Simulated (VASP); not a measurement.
All values below come from PBE GGA, VASP's PBE PAW potentials (set 64) (plane waves; VASP).

VASP input:

### KPOINTS
```
K-points
0
gamma
 9 9 10
0 0 0
```

**INCAR**
```
LCHARG = F
ISMEAR = 0   # Gaussian
SIGMA = 0.05   # width (eV)
LWAVE = F
NELM = 100   # most electronic steps
NELECT = 10.5
SYSTEM = Sb
ALGO = Normal
LREAL = F
LASPH = T   # aspherical one-centre terms
ENCUT = 400   # plane-wave cut-off (eV)
LMAXMIX = 4
ISIF = 2   # forces and stress, cell fixed
EDIFF = 1E-6   # SCF stop (eV)
PREC = Accurate
GGA = PE
```

POSCAR:
```
Sb
1.0
  3.9742660000  -2.1258700000   0.0000000000
  3.9742660000   2.1258700000   0.0000000000
  2.7957250000   0.0000000000   3.4710010000
Sb
2
Cart
  2.5087840095  -0.0000000000   0.8104787335
  8.2829972633   0.0000000000   2.6605222665
```

POTCAR, in this order: Sb (PBE.64 set). Program: vasp_std.

Output

OSZICAR:
```
       N       E                     dE             d eps       ncg     rms          rms(c)
DAV:   1     0.395134079719E+02    0.39513E+02   -0.33069E+03  4140   0.730E+02
DAV:   2    -0.267362202760E+01   -0.42187E+02   -0.41345E+02  5839   0.121E+02
DAV:   3    -0.412722375314E+01   -0.14536E+01   -0.14337E+01  5096   0.273E+01
DAV:   4    -0.414002855483E+01   -0.12805E-01   -0.12745E-01  5107   0.282E+00
DAV:   5    -0.414012784384E+01   -0.99289E-04   -0.99281E-04  4821   0.251E-01    0.334E+00
DAV:   6    -0.413282115916E+01    0.73067E-02   -0.73145E-02  4572   0.146E+00    0.212E+00
DAV:   7    -0.412621544348E+01    0.66057E-02   -0.12327E-02  4774   0.794E-01    0.255E-01
DAV:   8    -0.412646899226E+01   -0.25355E-03   -0.41106E-04  4493   0.172E-01    0.423E-02
DAV:   9    -0.412647266932E+01   -0.36771E-05   -0.13458E-04  4301   0.744E-02    0.112E-02
DAV:  10    -0.412648245318E+01   -0.97839E-05   -0.15516E-05  4587   0.305E-02    0.108E-02
DAV:  11    -0.412648105794E+01    0.13952E-05   -0.14386E-06  3602   0.917E-03    0.360E-03
DAV:  12    -0.412648176976E+01   -0.71182E-06   -0.17754E-07  2112   0.329E-03
   1 F= -.41264818E+01 E0= -.41254184E+01  d E =-.212665E-02
```

File OUTCAR:
```
------------------------ aborting loop because EDIFF is reached ----------------------------------------
  FORCE on cell =-STRESS in cart. coord.  units (eV):
  Direction    XX          YY          ZZ          XY          YZ          ZX
  --------------------------------------------------------------------------------------
  Total        8.1504601      8.9603199      8.8905100      0.0000000      0.0000000     -0.4350526
  in kB      222.6457126    244.7686147    242.8616208      0.0000000      0.0000000    -11.8843105
  external PRESSURE =     236.7586494 kB  Pullay stress =       0.0000000 kB
  volume of cell :       58.65
      direct lattice vectors                 reciprocal lattice vectors
     3.974266000 -2.125870000  0.000000000     0.125809395 -0.235197825 -0.101333440
     3.974266000  2.125870000  0.000000000     0.125809395  0.235197825 -0.101333440
     2.795725000  0.000000000  3.471001000     0.000000000  0.000000000  0.288101329
 POSITION                                       TOTAL-FORCE (eV/Angst)
 -----------------------------------------------------------------------------------
      2.50878      0.00000      0.81048         1.313750      0.000000      0.347597
      8.28300      0.00000      2.66052        -1.313750      0.000000     -0.347597
 -----------------------------------------------------------------------------------
    total drift:                               -0.000000      0.000000      0.000001
  FREE ENERGIE OF THE ION-ELECTRON SYSTEM (eV)
  ---------------------------------------------------
  free  energy   TOTEN  =        -4.1264817698 eV

  energy  without entropy=       -4.1243551184  energy(sigma->0) =       -4.12541844
```
(Selected blocks of OUTCAR.)

File OUTCAR:
```
 val. band max:        8.2516923107   @ k =   0.3333   0.0000   0.0000

 cond. band min:       8.2529707533   @ k =  -0.2222   0.1111   0.0000


 Fermi energy:         8.2520060307

 k-point     1 :       0.0000    0.0000    0.0000
  band No.  band energies     occupation
      1      -5.4293      2.00000
      2       3.0359      2.00000
      3       5.4010      2.00000
      4       5.6855      2.00000
      5       5.8262      2.00000
      6       9.4393      0.00000
      7      10.2263      0.00000
      8      10.2953      0.00000
      9      12.6866      0.00000

 k-point     2 :       0.1111   -0.0000    0.0000
  band No.  band energies     occupation
      1      -5.2877      2.00000
      2       2.3617      2.00000
      3       5.4366      2.00000
      4       5.7301      2.00000
      5       5.9619      2.00000
      6       9.4759      0.00000
      7       9.9221      0.00000
      8      10.0193      0.00000
      9      12.0567      0.00000

 k-point     3 :       0.2222   -0.0000   -0.0000
  band No.  band energies     occupation
      1      -4.8662      2.00000
      2       0.9942      2.00000
      3       5.4181      2.00000
      4       5.6073      2.00000
      5       6.3936      2.00000
      6       8.9719      0.00000
      7       9.2608      0.00000
      8       9.3505      0.00000
      9      12.1592      0.00000

 k-point     4 :       0.3333    0.0000    0.0000
  band No.  band energies     occupation
      1      -4.1783      2.00000
      2      -0.4844      2.00000
      3       5.4674      2.00000
      4       5.4947      2.00000
      5       6.7554      2.00000
      6       8.2517      1.00708
      7       8.4053      0.00001
      8       8.6969      0.00000
      9      13.0076      0.00000

 k-point     5 :       0.4444   -0.0000   -0.0000
  band No.  band energies     occupation
      1      -3.2941      2.00000
      2      -1.7997      2.00000
      3       5.4377      2.00000
...
```

The cell is charged (half an extra electron per two atoms), with a uniform compensating background. Its total energy and pressure therefore depend on the arbitrary zero of the potential and can't be read as those of neutral antimony. Unless said otherwise, spin-orbit coupling is left out, though it shifts the bands of the heavy elements here.

The crystal is Sb in a distorted A7 structure: the cell is slightly strained and one atom is moved off its symmetric site, which lowers the space group from R-3m to C2/m. The cell was not relaxed at this level. The run is one of a series of settings (ISMEAR = 0, NELECT = 10.5, SIGMA = 0.05 against the base run), some of them coarse on purpose.
